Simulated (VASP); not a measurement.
OSZICAR of a VASP run on Mg3Sb2 (space group P-3m1):

OSZICAR:
```
       N       E                     dE             d eps       ncg     rms          rms(c)
DAV:   1     0.358650456930E+02    0.35865E+02   -0.37396E+03  1344   0.649E+02
DAV:   2    -0.122729009235E+02   -0.48138E+02   -0.45347E+02  1720   0.120E+02
DAV:   3    -0.152078176666E+02   -0.29349E+01   -0.29012E+01  1744   0.309E+01
DAV:   4    -0.152506469154E+02   -0.42829E-01   -0.42783E-01  1624   0.447E+00
DAV:   5    -0.152514949384E+02   -0.84802E-03   -0.84796E-03  1696   0.682E-01    0.519E+00
DAV:   6    -0.147794033111E+02    0.47209E+00   -0.63745E-01  1464   0.376E+00    0.322E+00
DAV:   7    -0.146786251140E+02    0.10078E+00   -0.31711E-01  1624   0.275E+00    0.201E+00
DAV:   8    -0.146800129572E+02   -0.13878E-02   -0.23570E-02  1688   0.885E-01    0.802E-01
DAV:   9    -0.146785771612E+02    0.14358E-02   -0.12089E-02  1440   0.555E-01    0.230E-01
DAV:  10    -0.146784894275E+02    0.87734E-04   -0.35658E-04  1504   0.134E-01    0.662E-02
DAV:  11    -0.146785297864E+02   -0.40359E-04   -0.48520E-05  1528   0.431E-02    0.228E-02
DAV:  12    -0.146785407177E+02   -0.10931E-04   -0.11237E-05  1496   0.215E-02    0.548E-03
DAV:  13    -0.146785424971E+02   -0.17794E-05   -0.11748E-06  1424   0.671E-03    0.206E-03
DAV:  14    -0.146785426090E+02   -0.11186E-06   -0.84777E-07  1256   0.568E-03
   1 F= -.14678543E+02 E0= -.14677839E+02  d E =-.140641E-02  mag=    -0.0000    -0.0000     0.0000
```

Task: Which electronic solver shows in the log?

Result: It is blocked Davidson (ALGO = Normal, or the opening steps of other solvers). The INCAR had ALGO = Normal.

Task: How was spin treated?

Result: With non-collinear spinors: mag has three components.

Task: Can the final energy be trusted as converged?

Result: The electronic loop converged, which says nothing of convergence with cutoff or k-mesh. It stopped with EDIFF = 1E-6, NELM = 100 (PBE GGA with spin-orbit coupling, plane waves, VASP's PBE PAW potentials (set 64)).

The structure comes from a computed database's Mg3Sb2 entry; how it stands against other phases isn't given here. The cell was scaled from that entry's and not relaxed at this level, so the energy isn't that of the equilibrium structure. The run is one of a series of settings (GGA_COMPAT = .FALSE., LNONCOLLINEAR = .TRUE., LSORBIT = .TRUE., MAGMOM = 0.0 0.0 0.0 0.0 0.0 0.0 0.0 0.0 0.0 0.0 0.0 0.0 0.0 0.0 0.0, program vasp_ncl against the base run), some of them coarse on purpose.
